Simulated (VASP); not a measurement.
TlCl (CsCl type) is relaxed at rising pressure, each step from the one before. Symmetry mostly holds the structure type, and other phases were not tried. The mesh follows the cell, and a change of mesh leaves a small step in the series.

Here is the system:

TlCl is modelled in the cubic space group Pm-3m (No. 221), the CsCl type structure, Pearson symbol cP2. Conventional cell: a = b = c = 3.7677 Å, α = β = γ = 90.00°. Tl on 1a is coordinated by 8 Cl at 3.263 Å (cubic). Cl on 1b is coordinated by 8 Tl at 3.263 Å (cubic). (Neighbours: up to the widest gap in distance over summed covalent radii, below 1.35, at either atom; cation-cation and far metal-metal contacts left out.)

Method: PBEsol GGA, VASP's PBE PAW potentials (set 64) (plane waves; VASP). Run with 500 eV cut-off, 7×7×7 Γ-centred mesh, Gaussian smearing of 0.050 eV (at 30 and 45 GPa first-order Methfessel–Paxton smearing of 0.1 eV), potentials Tl_d Cl.

```tsv
P (GPa)	V (Å³/atom)	H − H(0) (eV/atom)	space group	k-mesh
0	26.74	0.000	Pm-3m	7×7×7
5	…	…	Pm-3m	7×7×7
10	…	…	Pm-3m	8×8×8
20	19.75	2.788	Pm-3m	8×8×8
30	18.31	3.973	Pm-3m	11×11×11
45	16.79	5.614	Pm-3m	11×11×11
```

Problem. Complete the blanks.

Solution. 
- 5, V (Å³/atom): 23.62
- 5, H − H(0) (eV/atom): 0.782
- 10, V (Å³/atom): 21.91
- 10, H − H(0) (eV/atom): 1.493

Pressures at which the relaxation failed are left out.

The compound is TlCl in the CsCl type structure.
